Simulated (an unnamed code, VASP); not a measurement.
# C: VASP beside the unnamed code

Aim: how closely do two programs agree when they are given the same cell, functional and k mesh? Of the first pair: The structure shown is frame 50 of the unnamed code's trajectory.

Main program and level: unnamed code; plane waves, with VASP 6.6.1 beside it; PBEsol.

### Step 1. The structure

The cell holds 36 atoms: 36 C. Its edges and angles: a = 6.512 Å, b = 6.512 Å, c = 6.512 Å, α = 90.0°, β = 90.0°, γ = 90.0°. Kind glass; density_g_cm3 2.6; melt_temperature_k 3500; route random start, relaxed, short melt, two cooling runs, relaxed.

### Step 2. The unnamed code: dynamics, PBEsol

The unnamed code runs on its default PAW (the set named soft_2) files.

One frame of this run of dynamics is then solved in both programs, so the motion causes no difference.

input.yaml reads:

```yaml
crystal:
  lattice:
    - [6.5121219206, 0.0, 0.0]
    - [0.0, 6.5121219206, 0.0]
    - [0.0, 0.0, 6.5121219206]
  atoms:
    - { symbol: C, position: [0.31019244, 0.34096598, 0.75364759] }
    - { symbol: C, position: [0.20655126, 0.6764987, 0.69440239] }
    - { symbol: C, position: [0.17760125, -0.02096383, 0.26987471] }
    - { symbol: C, position: [0.55322843, 0.45347769, 0.16487729] }
    - { symbol: C, position: [0.34432571, 0.6423103, 0.50867828] }
    - { symbol: C, position: [0.68247678, 1.00829992, 0.78402924] }
    - { symbol: C, position: [0.45249598, 0.10845574, 0.45113744] }
    - { symbol: C, position: [0.29894926, 0.9306323, 0.47994187] }
    - { symbol: C, position: [0.72514214, 0.11073564, 0.18088866] }
    - { symbol: C, position: [0.25975773, 0.90536788, 0.70629006] }
    - { symbol: C, position: [0.66937429, 0.56312091, 0.34651501] }
    - { symbol: C, position: [0.5323162, 0.65919497, 0.81003428] }
    - { symbol: C, position: [0.98674903, 0.5944686, 0.67087196] }
    - { symbol: C, position: [0.32531578, 0.40966294, 0.20403841] }
    - { symbol: C, position: [0.5034743, 0.88973549, 0.78080679] }
    - { symbol: C, position: [0.1093903, 0.24826378, 0.75548524] }
    - { symbol: C, position: [0.0810186, 0.03605399, 0.74162632] }
    - { symbol: C, position: [0.01987724, 0.51198842, 0.44202704] }
    - { symbol: C, position: [0.56900977, 1.00289477, 0.27751722] }
    - { symbol: C, position: [-0.09247262, 0.35139606, 0.08198173] }
    - { symbol: C, position: [0.87937942, 0.47464514, 0.29582938] }
    - { symbol: C, position: [0.68587444, 0.24667213, 0.79868299] }
    - { symbol: C, position: [0.95276564, 0.09454522, 0.15018223] }
    - { symbol: C, position: [0.53681642, 0.65840721, 0.05927837] }
    - { symbol: C, position: [0.89666503, 0.9085071, 0.79414407] }
    - { symbol: C, position: [0.68604628, 0.29092883, 0.05412276] }
    - { symbol: C, position: [0.93784976, 0.38730417, 0.81427729] }
    - { symbol: C, position: [0.27537292, 0.61971152, 0.05922325] }
    - { symbol: C, position: [0.55730713, 0.54176089, 0.55929635] }
    - { symbol: C, position: [0.60557113, 0.77903486, 0.23163249] }
    - { symbol: C, position: [0.50926181, 0.30252367, 0.63309134] }
    - { symbol: C, position: [0.32333086, 0.55510463, 0.83886221] }
    - { symbol: C, position: [0.99721474, 0.91352175, 1.00441209] }
    - { symbol: C, position: [0.23724126, 0.49659251, 0.3919684] }
    - { symbol: C, position: [0.34016685, 0.14048493, 0.24513101] }
    - { symbol: C, position: [0.14772804, 0.80405129, 0.10751903] }
kpoints:
  mp_grid: { grid: [1, 1, 1] }
scf:
  occupations: { method: fermi_dirac, width: 0.1 }
  n_extra_bands: 24
hamiltonian:
  xc: pbesol
  pseudopotentials: { kind: paw }
output:
  forces: true
basis:
  ecutwfc: 320
md:
  timestep: 1.5
  n_steps: 150
  ensemble: nvt_langevin
  temperature: 3500
  seed: 1
```

On the command line:

```console
> dft run input.yaml --threads 8 --pin off --max-ram 40960MiB --backend cuda --events-out ev --progress --plain --runs-dir out
```

Numbers of over 12 decimals in the logs are rounded to 6 here.

Output:

```text
Warning: md: disabling space-group detection — thermal motion breaks the input geometry's symmetry, so no spatial operation reduces the k-mesh or symmetrises the density; time reversal is kept, so that k and −k are solved as one point where they differ and the mesh holds both, and exact exchange and, on two spinor components, a DFT+U term hold to it where the run has them: on two components no moment then forms, and  [...]
Warning: basis.ecutwfc = 320 eV is below the records' recommended 420 eV, and the density's cutoff is lower with it unless basis.ecutrho_ratio is high enough to keep the records' density cutoff: compare with a run at a higher cutoff
scf.n_extra_bands = 24 over 72 filled bands (N_el = 144.0): the run solves 96 bands
Engine: dft, aarch64-unknown-linux-gnu
Pseudopotentials: kind: paw
Pseudopotential: C, paw, valence charge 4, recommended cutoff 420 eV (normal), C.paw
Functional definition: PBEsol
  exchange = pbesol_x
  correlation = pbesol_c
[...]
Crystal: 36 atoms, lattice volume = 276.164 Å³
Basis set: ecut = 320 eV, 3695 PW (Γ), exchange–correlation on 80×80×80 points (8 copies of the dense FFT grid, shifted against one another)
Bands: 96, of which v1, the nominal top of the filled ones, is band 72 counted from 1 (71 counted from 0)
Symmetry: 1 space group operations
k-points: 1
Non-local potential: C, projectors of the file, l = 0: 2, l = 1: 2, l = 2: 1
PAW form: soft (Blöchl's): semilocal exchange-correlation on the pseudo side does not see the compensation charge
PAW frozen core: C, regenerated for the run's functional, and the local potential with it (the file was generated under x = pbe(κ = 0.804, μ = 0.219515), c = pbe(β = 0.066725))
PAW one-centre angular grid: C, 110 points (default); XC on 64 Gauss nodes
Initial density: superposition of atomic densities (neutral atoms: chi_scale 0, normalization atom), corrected by the library's trained network
Initial wavefunctions: pseudopotential atomic-orbital guess
[...]
Functional: x = pbesol(κ = 0.804, μ = 0.123457), c = pbesol(β = 0.046)
SCF iter   1: F=—  HF=-8842.194787 eV  |F-HF|=—  |Δ(HF+E_count)|=         —  Δρ=2.03e-2  dr2=1.17e0  ethr=1.77e-3  ⟨swp⟩=7.0  Hψ=449  notcnv=0
preconditioner: auto → Resta (q_TF=auto, 2.448 Å⁻¹)  ε∞=5.3  [insulator: Δε(μ)=0.695 eV  Ē_g=12.914 eV  σ=0.100 eV  W_gap=0.94  n_scr=80 (ndim 8)  ℏωp=26.8 eV  f_vac=0.027  D(μ)=1.18/eV (n_scr^D=0)  ε∞_Penn≈5.3]
SCF iter   2: F=—  HF=-8841.948303 eV  |F-HF|=—  |Δ(HF+E_count)|=   2.46e-1  Δρ=9.60e-3  dr2=1.85e-1  ethr=8.12e-4  ⟨swp⟩=3.0  Hψ=174  notcnv=0  defer=9
preconditioner: auto → LDOS  [insulator: Δε(μ)=0.631 eV  Ē_g=12.920 eV  σ=0.100 eV  W_gap=0.92  n_scr=80 (ndim 8)  ℏωp=26.8 eV  f_vac=0.028  D(μ)=1.60/eV (n_scr^D=6)  ε∞_Penn≈5.3  β→1.0]
[...]
SCF 1 converged in 10 iterations: F = -8841.901251 eV  dr2 = 1.97e-8
  greatest PAW one-centre occupation: 0.680 electrons in one spin orbital (limit 2), on the C atom at site 33 (counted from 0), in its partial waves of l = 0
md step     0: t =     0.00 fs  T =     0.0 K  F+E_penalty+E_count = -8841.90125068 eV  E_kin = 0.000000 eV  (10 SCF iters)
[... from here on, the SCF cycles and remarks between the steps are left out ...]
md step     1: t =     1.50 fs  T =   103.2 K  F+E_penalty+E_count = -8841.90916555 eV  E_kin = 0.480122 eV  (7 SCF iters)
md step     2: t =     3.00 fs  T =   224.8 K  F+E_penalty+E_count = -8841.88253849 eV  E_kin = 1.045991 eV  (8 SCF iters)
md step     3: t =     4.50 fs  T =   272.7 K  F+E_penalty+E_count = -8841.76596732 eV  E_kin = 1.268944 eV  (8 SCF iters)
md step    33: t =    49.50 fs  T =  1278.8 K  F+E_penalty+E_count = -8837.50250593 eV  E_kin = 5.950571 eV  (7 SCF iters)
md step    34: t =    51.00 fs  T =  1379.3 K  F+E_penalty+E_count = -8837.50061380 eV  E_kin = 6.418545 eV  (7 SCF iters)
md step    35: t =    52.50 fs  T =  1560.6 K  F+E_penalty+E_count = -8837.55312512 eV  E_kin = 7.261982 eV  (7 SCF iters)
md step    36: t =    54.00 fs  T =  1623.1 K  F+E_penalty+E_count = -8837.62615522 eV  E_kin = 7.552786 eV  (8 SCF iters)
md step    37: t =    55.50 fs  T =  1829.9 K  F+E_penalty+E_count = -8837.60315976 eV  E_kin = 8.515402 eV  (8 SCF iters)
md step    38: t =    57.00 fs  T =  1766.6 K  F+E_penalty+E_count = -8837.18200227 eV  E_kin = 8.220420 eV  (8 SCF iters)
md step    39: t =    58.50 fs  T =  1608.0 K  F+E_penalty+E_count = -8836.41776505 eV  E_kin = 7.482414 eV  (8 SCF iters)
md step    40: t =    60.00 fs  T =  1461.5 K  F+E_penalty+E_count = -8835.68675919 eV  E_kin = 6.800706 eV  (10 SCF iters)
md step    41: t =    61.50 fs  T =  1525.7 K  F+E_penalty+E_count = -8835.38012587 eV  E_kin = 7.099517 eV  (9 SCF iters)
md step    42: t =    63.00 fs  T =  1424.9 K  F+E_penalty+E_count = -8835.51797278 eV  E_kin = 6.630614 eV  (9 SCF iters)
md step    43: t =    64.50 fs  T =  1522.0 K  F+E_penalty+E_count = -8835.70218997 eV  E_kin = 7.082210 eV  (9 SCF iters)
md step    44: t =    66.00 fs  T =  1667.3 K  F+E_penalty+E_count = -8835.88971005 eV  E_kin = 7.758516 eV  (10 SCF iters)
md step    45: t =    67.50 fs  T =  1954.0 K  F+E_penalty+E_count = -8836.11457203 eV  E_kin = 9.092473 eV  (9 SCF iters)
md step    46: t =    69.00 fs  T =  2082.4 K  F+E_penalty+E_count = -8836.20780722 eV  E_kin = 9.690343 eV  (8 SCF iters)
md step    47: t =    70.50 fs  T =  2088.2 K  F+E_penalty+E_count = -8836.15335599 eV  E_kin = 9.717063 eV  (8 SCF iters)
md step    48: t =    72.00 fs  T =  2080.8 K  F+E_penalty+E_count = -8836.12261885 eV  E_kin = 9.682584 eV  (8 SCF iters)
md step    49: t =    73.50 fs  T =  2089.0 K  F+E_penalty+E_count = -8836.20178358 eV  E_kin = 9.720724 eV  (8 SCF iters)
md step    50: t =    75.00 fs  T =  2147.1 K  F+E_penalty+E_count = -8836.43656164 eV  E_kin = 9.991119 eV  (10 SCF iters)
md step    51: t =    76.50 fs  T =  2144.7 K  F+E_penalty+E_count = -8836.70573022 eV  E_kin = 9.980145 eV  (8 SCF iters)
md step    52: t =    78.00 fs  T =  2184.6 K  F+E_penalty+E_count = -8836.88523205 eV  E_kin = 10.165886 eV  (8 SCF iters)
[...]
```

Run time: 26 s. Hardware: 1 × NVIDIA GB200 with 8 threads of Arm Neoverse V2, shared host; peak memory 1 GiB.

### Step 3. VASP: single point, PBEsol, pair 1

The same cell, functional, mesh and smearing now go to VASP, with its own data sets.

Lines of VASP's logs that name or quote its potential files are left out.

INCAR reads:

```
SYSTEM = C
PREC = Accurate
ENCUT = 520
EDIFF = 1E-06
NELM = 120
ISMEAR = -1
SIGMA = 0.1
LREAL = Auto
ALGO = Normal
GGA = PS
NBANDS = 100
LORBIT = 11
LWAVE = .FALSE.
LCHARG = .FALSE.
ISIF = 2
LASPH = .TRUE.
GGA_COMPAT = .FALSE.
EFERMI = MIDGAP
```

POSCAR reads:

```
C
1.0
    6.5121219206      0.0000000000      0.0000000000
    0.0000000000      6.5121219206      0.0000000000
    0.0000000000      0.0000000000      6.5121219206
C
36
Direct
    0.2676585330      0.3106803012      0.8109246209
    0.1890366942      0.6287565021      0.7179368042
    0.1136150412      0.0152481789      0.2831671493
    0.5219082261      0.4344719025      0.1828029350
    0.3262683079      0.6011023823      0.5151210375
    0.6652731710      0.9780299076      0.8008044173
    0.4370604597      0.0411581668      0.4099720540
    0.2807720774      0.8922733743      0.5034640076
    0.6982909803      0.0905308603      0.2043828442
    0.2507565153      0.8757426641      0.7169045753
    0.6375914104      0.5284345167      0.3954196545
    0.5140458119      0.6448478777      0.8661660621
    0.9466860534      0.5588676079      0.6940783749
    0.3303846313      0.3664777824      0.2532228389
    0.4626057431      0.8608383056      0.8003050409
    0.0860653420      0.2180601066      0.7547585963
    0.0669144413      0.0003866635      0.7710721730
    0.0106438425      0.4615566227      0.4343032938
    0.6320772323      0.9616249629      0.3740473581
    0.8727929222      0.3234179313      0.1043644465
    0.8400215885      0.4312081429      0.3184129574
    0.6535416646      0.2267362341      0.8211656761
    0.9104849498      0.0879143553      0.1294037505
    0.5297480671      0.6372759986      0.1209739329
    0.8780953535      0.8458755943      0.7805005898
    0.6581893048      0.2778228083      0.0721379307
    0.8950325364      0.3741003362      0.8127392368
    0.2512532812      0.6814196746      0.1048992952
    0.5275314317      0.4851420226      0.5853876888
    0.6114725812      0.7367484913      0.3076384356
    0.5144177337      0.2942322062      0.6941861739
    0.3105101570      0.5348221428      0.8994489156
    0.9885751647      0.9278680703      0.9709099549
    0.2059910758      0.5183250623      0.3384827598
    0.2722234045      0.1521610025      0.2862827236
    0.1400921253      0.8516262545      0.1259687718
```

KPOINTS reads:

```
Automatic mesh
0
Gamma
1 1 1
0 0 0
```

PAW data sets: C (PBE family, release 64).

On the command line:

```console
> mpirun -np 4 vasp_gam
```

Output:

```text
[banner, memory and clock lines left out]
running    4 mpi-ranks, on    1 nodes
[...]
|                                                                             |
|               ----> ADVICE to this user running VASP <----                  |
|                                                                             |
|     You enforced a specific xc type in the INCAR file but a different       |
|     [... a line on the potential file left out ...]
|     I HOPE YOU KNOW WHAT YOU ARE DOING!                                     |
|                                                                             |

 LDA part: xc-table for (Slater+PW92), standard interpolation
 POSCAR, INCAR and KPOINTS ok, starting setup
[...]
entering main loop
       N       E                     dE             d eps       ncg     rms          rms(c)
DAV:   1     0.966970822776E+03    0.96697E+03   -0.84850E+04   200   0.145E+03
DAV:   2    -0.222512793688E+03   -0.11895E+04   -0.11054E+04   264   0.328E+02
DAV:   3    -0.315708693618E+03   -0.93196E+02   -0.90581E+02   256   0.881E+01
DAV:   4    -0.317978240084E+03   -0.22695E+01   -0.22564E+01   248   0.150E+01
[...]
DAV:  14    -0.305013256326E+03   -0.40279E-04   -0.42959E-05   232   0.204E-02    0.654E-03
DAV:  15    -0.305013259842E+03   -0.35165E-05   -0.39227E-06   232   0.652E-03    0.319E-03
DAV:  16    -0.305013260790E+03   -0.94816E-06   -0.11794E-06   152   0.361E-03
   1 F= -.30501326E+03 E0= -.30498662E+03  d E =-.532856E-01
```

Parts of OUTCAR (step 3):

```text
  Total        0.4302048    -27.8640578     -8.5697640     -4.1499186    -11.1899818      7.7858830
  in kB        2.4958488   -161.6543426    -49.7177971    -24.0759034    -64.9190857     45.1700830
  external PRESSURE =     -69.6254303 kB  Pullay stress =       0.0000000 kB

 POSITION                                       TOTAL-FORCE (eV/Angst)
 -----------------------------------------------------------------------------------
      1.74302      2.02319      5.28084         3.361707      0.724312     -0.742714
      1.23103      4.09454      4.67529        -0.513539      0.631410      0.124968
      0.73988      0.09930      1.84402        -2.528649     -1.635310     -0.912299
      3.39873      2.82933      1.19044         0.561776     -3.966090     -0.026784
      2.12470      3.91445      3.35453        -1.106211      2.140296      2.612710
      4.33234      6.36905      5.21494        -2.182612     -1.522694     -1.439578
      2.84619      0.26803      2.66979        -5.182833     -1.806434      1.713262
      1.82842      5.81059      3.27862         2.977535     -0.230884     -4.172474
      4.54736      0.58955      1.33097         1.556304     -1.538020      0.508365
      1.63296      5.70294      4.66857        -2.451023     -0.640130      1.823214
      4.15207      3.44123      2.57502         3.039481     -1.681640     -0.213053
      3.34753      4.19933      5.64058        -0.214948      0.301051      1.584534
      6.16494      3.63941      4.51992         3.557727      2.195616     -1.316127
      2.15150      2.38655      1.64902        -2.366978     -4.200626     -1.685029
[...]
-----------------------------------------------------------------------------------
    total drift:                               -0.026563      0.014412      0.028237

  FREE ENERGIE OF THE ION-ELECTRON SYSTEM (eV)
  ---------------------------------------------------
  free  energy   TOTEN  =      -305.0132607902 eV

  energy  without entropy=     -304.9599751463  energy(sigma->0) =     -304.98661797

[... 3 further parts left out ...]
[key lines of the parts left out:]
E-fermi :   6.1878
```

The run ends at a pressure of -6.96 GPa, with forces up to 7.9 eV/Å.

### Step 4. Differences

Known differences besides the potentials themselves: the cutoff is 320 eV in the unnamed code and 520 eV in VASP (PREC = Accurate, projectors in real space); the unnamed code makes its cores anew for this functional, VASP keeps those of its PBE data sets; the unnamed code's log warns that its cutoff lies below the recommended one. Total energies have different zeros and are not compared.

Forces on 10 of the 36 atoms, those with the largest forces and the largest differences (eV/Å; atoms numbered as in POSCAR):

| atom | unnamed code x, y, z | VASP x, y, z |
| --- | --- | --- |
| C7 | -5.266, -1.809, 1.724 | -5.183, -1.806, 1.713 |
| C8 | 3.022, -0.191, -4.189 | 2.978, -0.231, -4.172 |
| C15 | 5.161, 0.813, 1.479 | 5.139, 0.847, 1.460 |
| C17 | 0.010, -2.065, -0.278 | 0.065, -1.983, -0.330 |
| C22 | 6.176, -2.626, 4.296 | 6.172, -2.556, 4.230 |
| C24 | -0.150, 5.793, -2.150 | -0.181, 5.758, -2.119 |
| C25 | -2.101, 1.610, 0.572 | -2.121, 1.486, 0.511 |
| C27 | 1.501, -2.999, 1.484 | 1.420, -3.009, 1.545 |
| C31 | -7.290, 2.144, -2.311 | -7.272, 2.132, -2.282 |
| C35 | 5.964, 2.177, 0.836 | 5.893, 2.181, 0.822 |

The forces differ by 41 meV/Å r.m.s., which is 1.7 % of the r.m.s. force of 2.410 eV/Å (both taken over all components).

### Step 5. The unnamed code: dynamics, PBEsol

One frame of this run of dynamics is then solved in both programs, so the motion causes no difference.

The structure compared here is frame 100 of the unnamed code's trajectory.

This is the run of step 2 again, met here at its other cell.

(Continued in part 2 of 2.)

[Lines on the potential files, build, host, timing and source positions are cut from VASP's logs without a mark.]

[Logs are printed without paths, hosts, clocks, repeated set-up lines and the standing remarks that a program may print on its own settings, such as how far it seeks lower states.]

[Hosts, paths, dates, database ids (printed as entryN), source tags and the programs' standing remarks are cut or masked in the printed files.]

[VASP runs that did not converge can be left out without a line of their own.]
